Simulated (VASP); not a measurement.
Computed with PBEsol GGA, VASP's PBE PAW potentials (set 64) (plane waves; VASP).

The input files of a VASP run:

INCAR:
```
! general
SYSTEM   =  Sc
PREC     =  Accurate
ENCUT    =  400
LREAL    =  .FALSE.
LASPH    =  .TRUE.
ICHARG   =  11

! electronic loop
EDIFF    =  1E-7
NELM     =  100
ALGO     =  Normal
LMAXMIX  =  4

! smearing
ISMEAR   =  0
SIGMA    =  0.05

! functional
GGA      =  PS

! output
LWAVE    =  .FALSE.
LCHARG   =  .FALSE.
LORBIT   =  11
```

**KPOINTS**
```
k-points along high-symmetry lines
15
Line-mode
Reciprocal
  0.000000   0.000000   0.000000 ! GAMMA
  0.000000   0.500000   0.000000 ! X

  0.000000   0.500000   0.000000 ! X
  0.500000   0.500000   0.000000 ! M

  0.500000   0.500000   0.000000 ! M
  0.000000   0.000000   0.000000 ! GAMMA

  0.000000   0.000000   0.000000 ! GAMMA
  0.500000   0.500000   0.500000 ! R

  0.500000   0.500000   0.500000 ! R
  0.000000   0.500000   0.000000 ! X

  0.500000   0.500000   0.500000 ! R
  0.500000   0.500000   0.000000 ! M
```

POSCAR:
```
Sc
1
    2.9086227218     0.0000000000    -0.0000000000
   -0.0000000000     2.9086227218    -0.0000000000
    0.0000000000     0.0000000000     2.9086227218
Sc
1
Direct
  0.0000000000   0.0000000000   0.0000000000
```

POTCAR, in this order: Sc_sv (PBE.64 set). Program: vasp_std. Read from the step before: CHGCAR.

The run wrote:

**OUTCAR**
```
 ion  position               nearest neighbor table
   1  0.000  0.000  0.000-
  LATTYP: Found a simple cubic cell.
 ALAT       =     2.9086227218
 Subroutine PRICEL returns:
 Original cell was already a primitive cell.
 Subroutine GETGRP returns: Found 48 space group operations
The static configuration has the point symmetry O_h .
The dynamic configuration has the point symmetry O_h .
 Subroutine INISYM returns: Found 48 space group operations
   k-points           NKPTS =     90   k-points in BZ     NKDIM =     90   number of bands    NBANDS=      9
   number of dos      NEDOS =    301   number of ions     NIONS =      1
   total plane-waves  NPLWV =   8000
   dimension x,y,z NGX =    20 NGY =   20 NGZ =   20
   dimension x,y,z NGXF=    40 NGYF=   40 NGZF=   40
   ions per type =               1
   PREC   = accura    normal or accurate (medium, high low for compatibility)
   ISTART =      0    job   : 0-new  1-cont  2-samecut
   ICHARG =     11    charge: 1-file 2-atom 10-const
   ISPIN  =      1    spin polarized calculation?
   LNONCOLLINEAR =      F non collinear calculations
   LSORBIT =      F    spin-orbit coupling
   INIWAV =      1    electr: 0-lowe 1-rand  2-diag
   ENCUT  =  400.0 eV  29.40 Ry    5.42 a.u.   4.74  4.74  4.74*2*pi/ulx,y,z
   NELM   =    100;   NELMIN=  2; NELMDL= -5     # of ELM steps
   EDIFF  = 0.1E-06   stopping-criterion for ELM
   LREAL  =      F    real-space projection
   NLSPLINE    = F    spline interpolate recip. space projectors
   LMAXMIX     =    4 max onsite mixed and CHGCAR
   VOSKOWN=      0    Vosko Wilk Nusair interpolation
   EDIFFG = 0.1E-05   stopping-criterion for IOM
   NSW    =      0    number of steps for IOM
   NBLOCK =      1;   KBLOCK =      1    inner block; outer block
   IBRION =     -1    ionic relax: 0-MD 1-quasi-New 2-CG
   NFREE  =      0    steps in history (QN), initial steepest desc. (CG)
   ISIF   =      2    stress and relaxation
   ISYM   =      2    0-nonsym 1-usesym 2-fastsym
   TEIN   =    0.0    initial temperature
   TEBEG  =    0.0;   TEEND  =   0.0 temperature during run
   SMASS  =  -3.00    Nose mass-parameter (am)
   PSTRESS=    0.0 pullay stress
   NELECT =      11.0000    total number of electrons
   EFERMI =   0.00;   METHOD = LEGACY
   ISMEAR =     0;   SIGMA  =   0.05  broadening in eV -4-tet -1-fermi 0-gaus
   IALGO  =     38    algorithm
   LDIAG  =      T    sub-space diagonalisation (order eigenvalues)
   IMIX   =      4    mixing-type and parameters
     AMIX     =   0.40;   BMIX     =  1.00
     AMIX_MAG =   1.60;   BMIX_MAG =  1.00
     AMIN     =   0.10
   GGA     = PS    functional components
   VOSKOWN =     0    Vosko Wilk Nusair interpolation
   LHFCALC =     F    Hartree Fock is set to
   LHFONE  =     F    Hartree Fock one center treatment
   AEXX    =    0.0000 exact exchange contribution
   IVDW    =     0    specifies the selected vdW correction
   LEPSILON=     F    determine dielectric tensor
   LRPA    =     F    only Hartree local field effects (RPA)
  energy-cutoff  :      400.00
  volume of cell :       24.61
      direct lattice vectors                 reciprocal lattice vectors
     2.908622722  0.000000000  0.000000000     0.343805332  0.000000000  0.000000000
     0.000000000  2.908622722  0.000000000     0.000000000  0.343805332  0.000000000
     0.000000000  0.000000000  2.908622722     0.000000000  0.000000000  0.343805332
 k-point     1 :   0.0000 0.0000 0.0000  plane waves:     461
 k-point     2 :   0.0000 0.0357 0.0000  plane waves:     461
 k-point     3 :   0.0000 0.0714 0.0000  plane waves:     461
 k-point     4 :   0.0000 0.1071 0.0000  plane waves:     453
 k-point     5 :   0.0000 0.1429 0.0000  plane waves:     449
 k-point     6 :   0.0000 0.1786 0.0000  plane waves:     449
 k-point     7 :   0.0000 0.2143 0.0000  plane waves:     445
 k-point     8 :   0.0000 0.2500 0.0000  plane waves:     445
 k-point     9 :   0.0000 0.2857 0.0000  plane waves:     446
 k-point    10 :   0.0000 0.3214 0.0000  plane waves:     442
 k-point    11 :   0.0000 0.3571 0.0000  plane waves:     438
...
```

OSZICAR:
```
       N       E                     dE             d eps       ncg     rms          rms(c)
DAV:   1     0.652057457157E+02    0.65206E+02   -0.48470E+03  1636   0.995E+02
DAV:   2    -0.500220034654E+01   -0.70208E+02   -0.69231E+02  1670   0.321E+02
DAV:   3    -0.649185819510E+01   -0.14897E+01   -0.14247E+01  2268   0.543E+01
DAV:   4    -0.653694966280E+01   -0.45091E-01   -0.42313E-01  2518   0.658E+00
DAV:   5    -0.653758287248E+01   -0.63321E-03   -0.62509E-03  2385   0.463E-01
DAV:   6    -0.653759016196E+01   -0.72895E-05   -0.72763E-05  2353   0.406E-02
DAV:   7    -0.653759034621E+01   -0.18425E-06   -0.18438E-06  2358   0.344E-03
DAV:   8    -0.653759034888E+01   -0.26723E-08   -0.25295E-08  1948   0.434E-04
   1 F= -.65375903E+01 E0= -.65354662E+01  d E =-.424829E-02
```

### OUTCAR
```
 val. band max:        3.2576431021   @ k =   0.0714   0.0714   0.0000

 cond. band min:       3.2678673028   @ k =   0.4286   0.5000   0.4286



 k-point     1 :       0.0000    0.0000    0.0000
  band No.  band energies     occupation
      1     -45.6645      2.00000
      2     -24.0753      2.00000
      3     -24.0753      2.00000
      4     -24.0753      2.00000
      5      -1.4240      2.00000
      6       3.1349      1.99975
      7       3.1349      1.99975
      8       7.7228      0.00000
      9       7.7228      0.00000

 k-point     2 :       0.0000    0.0357    0.0000
  band No.  band energies     occupation
      1     -45.6635      2.00000
      2     -24.0836      2.00000
      3     -24.0746      2.00000
      4     -24.0746      2.00000
      5      -1.3965      2.00000
      6       3.1423      1.99945
      7       3.1529      1.99838
      8       7.6961      0.00000
      9       7.7234      0.00000

 k-point     3 :       0.0000    0.0714    0.0000
  band No.  band energies     occupation
      1     -45.6605      2.00000
      2     -24.1078      2.00000
      3     -24.0726      2.00000
      4     -24.0726      2.00000
      5      -1.3144      2.00000
      6       3.1640      1.99547
      7       3.2057      1.90297
      8       7.6185      0.00000
      9       7.6268      0.00000

 k-point     4 :       0.0000    0.1071    0.0000
  band No.  band energies     occupation
      1     -45.6556      2.00000
      2     -24.1466      2.00000
      3     -24.0693      2.00000
      4     -24.0693      2.00000
      5      -1.1799      2.00000
      6       3.1994      1.93417
      7       3.2897      0.47401
      8       7.4974      0.00000
      9       7.5051      0.00000

 k-point     5 :       0.0000    0.1429    0.0000
  band No.  band energies     occupation
      1     -45.6492      2.00000
      2     -24.1978      2.00000
      3     -24.0649      2.00000
      4     -24.0649      2.00000
...
```

The density is held fixed in this step, so its total energy and stress have no physical meaning. The occupations follow from a Fermi level set by the k-points of the path alone, not by a full mesh. The crystal is a metal in this calculation: the small distance between "val. band max" and "cond. band min" comes from the discrete k-points and is no band gap. The highest computed band (band 9) is not fully converged: its small splitting from band 8 at k-points 2 to 4 is numerical, as symmetry makes the two degenerate there.

The structure was generated: Sc was put into the simple-cubic type (Pm-3m), which need not be its known phase. It was relaxed first, which changed the volume by -12 %.
